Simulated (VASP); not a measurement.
# ZrNbN2 (P1) in VASP: a series of runs

Runs on ZrNbN2. Level: PBE. Tasks: single point.

Program: VASP 6.6.1. These are calculated values, not measurements. Logs are shortened: lines on timing, memory, paths and dates and some standing lists are left out, and cuts for length are marked.

## (1) The cell of the first run

The typed cell holds 20 atoms: a = 5.518 Å, b = 5.529 Å, c = 8.426 Å, α = 84.22°, β = 71.28°, γ = 70.12°.

## (2) Single point, PBE

Contents of INCAR:

```
PREC = Accurate
ENCUT = 600
EDIFF = 1E-6
ISMEAR = 0
SIGMA = 0.1
LREAL = False
LASPH = True
NELM = 120
ALGO = Normal
ISIF = 2
LWAVE = False
LCHARG = True
GGA = PE
LELF = True
LVHAR = True
ISYM = 0
NBANDS = 104
GGA_COMPAT = False
```

Contents of KPOINTS:

```
Automatic mesh
0
Gamma
  3 3 2
  0 0 0.5
```

Contents of POSCAR:

```
ZrNbN2
1.0
    2.2270705583      2.2535465990      4.5176828338
   -2.2688556433     -2.2252627175      4.5244334356
    6.7673889081     -4.5056842230      2.2150483128
N Zr Nb
10 5 5
Direct
    0.9535614816      0.7451263593      0.5955247972
    0.8478664842      0.2529034864      0.8001712443
    0.3486535761      0.7496877693      0.8016460200
    0.7566418218      0.7525636786      0.9945938233
    0.1425403979      0.7393822994      0.2019799476
    0.0554511309      0.2583765822      0.3893536585
    0.5507528668      0.7538830394      0.3998265101
    0.4478830140      0.2492456124      0.5985707126
    0.2485914416      0.2560710352      1.0073173060
    0.6421123203      0.2406076081      0.2004597438
    0.1999333405      0.0030429266      0.5934043673
    0.1019486364      0.5008121463      0.7969426356
    0.5996262168      0.0001633674      0.7990810590
    1.0021188344      1.0020964941      0.0009826705
    0.8007268340      1.0044657700      0.4003808494
    0.4097978442      0.9787361785      0.1934822348
    0.3133576464      0.4988159508      0.3966117522
    0.6915440849      0.5007761887      0.6011325714
    0.5048953024      0.5040688036      1.0084740197
    0.8705224615      0.5114456923      0.1986829980
```

Potentials or basis: VASP PAW PBE potentials, release 64 (N, Zr_sv, Nb_sv).

Launch:

```
cat potpaw_PBE.64/N/POTCAR potpaw_PBE.64/Zr_sv/POTCAR potpaw_PBE.64/Nb_sv/POTCAR > POTCAR
mpirun -np 1 vasp_std > vasp.out
```

OUTCAR:

```text
PREC = Accurate
   ENCUT = 600
   EDIFF = 1E-6
   ISMEAR = 0
   LREAL = False
   LASPH = True
   NELM = 120
   ISIF = 2
   GGA = PE
   ISYM = 0

 ion  position               nearest neighbor table
   1  0.954  0.745  0.596-  12 2.25  15 2.25  17 2.26  11 2.28  18 2.28  13 2.28
   2  0.848  0.253  0.800-  18 2.26  12 2.26  13 2.27  14 2.27  19 2.27  11 2.28
   3  0.349  0.750  0.802-  18 2.23  14 2.24  12 2.25  13 2.26  19 2.31  11 2.32
   4  0.757  0.753  0.995-  16 2.18  20 2.19  12 2.23  19 2.23  13 2.23  14 2.25
   5  0.143  0.739  0.202-  19 2.22  17 2.25  15 2.26  14 2.27  20 2.27  16 2.27
   6  0.055  0.258  0.389-  17 2.27  15 2.28  20 2.28  11 2.28  16 2.31  18 2.32
   7  0.551  0.754  0.400-  20 2.17  11 2.22  16 2.22  17 2.23  18 2.25  15 2.26
   8  0.448  0.249  0.599-  12 2.23  15 2.23  17 2.23  18 2.24  11 2.25  13 2.26
   9  0.249  0.256  0.007-  16 2.26  14 2.28  19 2.28  20 2.29  13 2.30  12 2.31
  10  0.642  0.241  0.200-  17 2.20  19 2.21  14 2.24  15 2.24  16 2.25  20 2.26
  11  0.200  0.003  0.593-   7 2.22   8 2.25   1 2.28   2 2.28   6 2.28   3 2.32  15 3.13  17 3.16
                            18 3.17  18 3.18  12 3.19  15 3.19  16 3.19  17 3.20  13 3.21  13 3.21
  12  0.102  0.501  0.797-   4 2.23   8 2.23   1 2.25   3 2.25   2 2.26   9 2.31  18 3.14  13 3.17
                            13 3.17  11 3.19  17 3.20  19 3.20  18 3.20  14 3.20  20 3.21  14 3.21
  13  0.600  0.000  0.799-   4 2.23   8 2.26   3 2.26   2 2.27   1 2.28   9 2.30  16 3.15  12 3.17
                            12 3.17  18 3.18  15 3.18  14 3.18  18 3.19  14 3.21  11 3.21  19 3.21
  14  0.002  0.002  0.001-   3 2.24  10 2.24   4 2.25   2 2.27   5 2.27   9 2.28  16 3.13  19 3.16
                            20 3.16  13 3.18  15 3.19  19 3.19  16 3.19  12 3.20  13 3.21  20 3.21
  15  0.801  0.004  0.400-   8 2.23  10 2.24   1 2.25   5 2.26   7 2.26   6 2.28  17 3.12  11 3.13
                            18 3.15  13 3.18  14 3.19  11 3.19  20 3.20  20 3.20  16 3.21  16 3.22
  16  0.410  0.979  0.193-   4 2.18   7 2.22  10 2.25   9 2.26   5 2.27   6 2.31  20 2.95  19 2.99
                            14 3.13  13 3.15  14 3.19  11 3.19  15 3.21  15 3.22
  17  0.313  0.499  0.397-  10 2.20   7 2.23   8 2.23   5 2.25   1 2.26   6 2.27  20 3.01  15 3.12
                            11 3.16  12 3.20  11 3.20  15 3.23
  18  0.692  0.501  0.601-   3 2.23   8 2.24   7 2.25   2 2.26   1 2.28   6 2.32  12 3.14  15 3.15
                            11 3.17  13 3.18  11 3.18  13 3.19  12 3.20  15 3.24
  19  0.505  0.504  0.008-  10 2.21   5 2.22   4 2.23   2 2.27   9 2.28   3 2.31  20 2.96  16 2.99
                            14 3.16  14 3.19  12 3.20  13 3.21  13 3.25  12 3.27
  20  0.871  0.511  0.199-   7 2.17   4 2.19  10 2.26   5 2.27   6 2.28   9 2.29  16 2.95  19 2.96
                            17 3.01  14 3.16  15 3.20  15 3.20  12 3.21  14 3.21

IMPORTANT INFORMATION: All symmetrisations will be switched off!
NOSYMM: (Re-)initialisation of all symmetry stuff for point group C_1.

----------------------------------------------------------------------------------------

                                     Primitive cell

  volume of cell :     228.9648

[... 127 lines left out ...]
     AMIX     =   0.40;   BMIX     =  1.00
     AMIX_MAG =   1.60;   BMIX_MAG =  1.00
  volume/ion in A,a.u.               =      11.45        77.26
  Fermi-wavevector in a.u.,A,eV,Ry     =   1.496803  2.828547 30.482751  2.240419
  Thomas-Fermi vector in A             =   2.608772
   LORBIT       =      0    0 simple, 1 ext, 2 COOP (PROOUT), +10 PAW based schemes
   GGA     = PE    functional components
   LHFCALC =     F    Hartree Fock is set to
   AEXX    =    0.0000 exact exchange contribution
   IVDW    =     0    specifies the selected vdW correction
   LEPSILON=     F    determine dielectric tensor
   LRPA    =     F    only Hartree local field effects (RPA)
 non-spin polarized calculation
 Gauss-broadening in eV      SIGMA  =   0.10
  energy-cutoff  :      600.00
  volume of cell :      228.96
 maximum number of plane-waves:      7667
 NGX is ok and might be reduce to    48
   NGX = 23   NGY = 23   NGZ = 33

 number of electron     175.0000000 magnetization

 Free energy of the ion-electron system (eV)
  ---------------------------------------------------
  ext. energy  EPLUGINS =         0.00000000
  ---------------------------------------------------
  free energy    TOTEN  =      -204.89510337 eV

  energy without entropy =     -204.86900464  energy(sigma->0) =     -204.88205401

 E-fermi :  12.6673     XC(G=0): -12.8587

 val. band max:       12.6549976832   @ k =   0.3333   0.0000   0.2500
 cond. band min:      12.7438200893   @ k =   0.3333  -0.3333   0.2500
 fundamental gap:      0.0888224062
 Fermi energy:        12.6672946145

 k-point     1 :       0.0000   -0.0000    0.2500
  band No.  band energies     occupation
      1     -43.4986      2.00000
      2     -43.4359      2.00000
      3     -43.4120      2.00000
      4     -43.3505      2.00000
      5     -43.3166      2.00000
      6     -36.9401      2.00000
[... 907 lines left out ...]
     98      14.7920      0.00000
     99      14.8184      0.00000
 [bands above 99 left out]

------------------------ aborting loop because EDIFF is reached ----------------------------------------

  FORCE on cell =-STRESS in cart. coord.  units (eV):
  Direction    XX          YY          ZZ          XY          YZ          ZX
  --------------------------------------------------------------------------------------
  -------------------------------------------------------------------------------------
  Total       -0.4380502     -0.4393959     -0.4796778      0.0846359     -0.1025028      0.0135297
  in kB       -3.0652492     -3.0746659     -3.3565378      0.5922386     -0.7172615      0.0946736
  external PRESSURE =      -3.1654843 kB  Pullay stress =       0.0000000 kB

 VOLUME and BASIS-vectors are now :
 -----------------------------------------------------------------------------
  energy-cutoff  :      600.00
  volume of cell :      228.96
      direct lattice vectors                 reciprocal lattice vectors
     2.227070558  2.253546599  4.517682834     0.067506472  0.155675588  0.110418582
    -2.268855643 -2.225262718  4.524433436    -0.110702475 -0.111981628  0.110432285
     6.767388908 -4.505684223  2.215048313     0.088437416 -0.088774367  0.000686371

 POSITION                                       TOTAL-FORCE (eV/Angst)
 -----------------------------------------------------------------------------------
      4.46321     -2.19245      8.99828         0.003992      0.014138     -0.010572
      6.72953     -2.25739      6.74705         0.002853     -0.022980      0.004522
      4.50059     -4.49451      6.74270         0.007999      0.012492      0.001598
      6.70844     -4.45085      9.02627         0.014578     -0.037206     -0.033562
      0.00677     -2.23416      4.43663         0.014271      0.023044      0.000598
      2.17218     -2.20430      2.28196        -0.016346      0.009763      0.019847
[... 12 lines left out ...]
      0.03813     -0.02206      4.58035         0.010037     -0.004440     -0.010190
      2.12288     -0.07154      6.68684         0.009334      0.014636      0.012065
 -----------------------------------------------------------------------------------
    total drift:                               -0.000046     -0.000162      0.000021

  FREE ENERGIE OF THE ION-ELECTRON SYSTEM (eV)
  ---------------------------------------------------
  free  energy   TOTEN  =      -204.8951033740 eV

  energy  without entropy=     -204.8690046370  energy(sigma->0) =     -204.88205401
```

OSZICAR:

```text
N       E                     dE             d eps       ncg     rms          rms(c)
DAV:   1     0.234192026979E+04    0.23419E+04   -0.10260E+05  1872   0.196E+03
DAV:   2     0.313980225213E+02   -0.23105E+04   -0.22383E+04  2192   0.691E+02
DAV:   3    -0.219828097848E+03   -0.25123E+03   -0.24732E+03  2904   0.189E+02
DAV:   4    -0.238610084048E+03   -0.18782E+02   -0.18569E+02  3120   0.462E+01
DAV:   5    -0.239669706906E+03   -0.10596E+01   -0.10526E+01  3008   0.114E+01    0.602E+01
DAV:   6    -0.205748279559E+03    0.33921E+02   -0.23921E+02  2552   0.462E+01    0.257E+01
DAV:   7    -0.205175694768E+03    0.57258E+00   -0.29951E+01  3144   0.192E+01    0.144E+01
DAV:   8    -0.205085613570E+03    0.90081E-01   -0.55919E+00  2576   0.891E+00    0.637E+00
DAV:   9    -0.204903577652E+03    0.18204E+00   -0.12517E+00  2560   0.504E+00    0.148E+00
DAV:  10    -0.204903982096E+03   -0.40444E-03   -0.37299E-01  3024   0.273E+00    0.116E+00
DAV:  11    -0.204895766952E+03    0.82151E-02   -0.76206E-02  2776   0.139E+00    0.596E-01
DAV:  12    -0.204895213452E+03    0.55350E-03   -0.14287E-02  2816   0.629E-01    0.285E-01
DAV:  13    -0.204895155594E+03    0.57858E-04   -0.62345E-03  2688   0.374E-01    0.816E-02
DAV:  14    -0.204895121292E+03    0.34302E-04   -0.71859E-04  2624   0.134E-01    0.538E-02
DAV:  15    -0.204895104133E+03    0.17160E-04   -0.10953E-04  3296   0.468E-02    0.271E-02
DAV:  16    -0.204895103895E+03    0.23767E-06   -0.20452E-05  2952   0.238E-02    0.122E-02
DAV:  17    -0.204895103374E+03    0.52081E-06   -0.66197E-06  2056   0.159E-02
   1 F= -.20489510E+03 E0= -.20488205E+03  d E =-.260987E-01
```

stdout:

```text
POSCAR found type information on POSCAR N ZrNb
 POSCAR found :  3 types and      20 ions
 scaLAPACK will be used
 -----------------------------------------------------------------------------
|                                                                             |
|                                                                             |
|     You have a (more or less) 'large supercell' and for larger cells it     |
|     might be more efficient to use real-space projection operators.         |
|     Therefore, try LREAL= Auto in the INCAR file.                           |
|     Mind: For very accurate calculation, you might also keep the            |
|     reciprocal projection scheme (i.e. LREAL=.FALSE.).                      |
|                                                                             |
 -----------------------------------------------------------------------------

 LDA part: xc-table for (Slater+PW92), standard interpolation
 POSCAR, INCAR and KPOINTS ok, starting setup
 FFT: planning ... GRIDC
 FFT: planning ... GRID_SOFT
 FFT: planning ... GRID
 WAVECAR not read
 entering main loop
```

Wall time 7.1 min (1 thread of Oxide Virtual Turin-like, shared host); peak memory 0.49 GiB.

Results:

- Free energy: -204.8951 eV
- Pressure: -0.3 GPa
- Largest force: 0.052 eV/Å
- Band gap on the k mesh: zero (an odd number of electrons rules out a gap without spin polarisation)

Forces in eV/Å, atoms in the order of the input:
```
N    0.004  0.014 -0.011
N    0.003 -0.023  0.005
N    0.008  0.012  0.002
N    0.015 -0.037 -0.034
N    0.014  0.023  0.001
N   -0.016  0.010  0.020
N    0.011  0.016 -0.027
N   -0.023  0.003  0.015
N    0.009 -0.014  0.007
N   -0.019 -0.012  0.006
Zr  -0.009 -0.003 -0.002
Zr   0.012  0.020  0.015
Zr   0.012  0.001 -0.009
Zr  -0.010 -0.005  0.011
Zr  -0.016 -0.008  0.001
Nb  -0.007 -0.004  0.000
Nb  -0.007 -0.002 -0.004
Nb   0.000 -0.002  0.003
Nb   0.010 -0.004 -0.010
Nb   0.009  0.015  0.012
```

Stress tensor (GPa, compression positive):
```
-0.31  0.06  0.01
 0.06 -0.31 -0.07
 0.01 -0.07 -0.34
```

Caveat: the k points lie up to 0.42 Å⁻¹ apart, too coarse for converged energies and pressures of a metal; an odd number of electrons without spin polarisation forces a metal; a magnetic or distorted state may lie lower.

[end of part 1 of 2]

The gap in the log of VASP goes by the Fermi energy; the results here count the filled bands.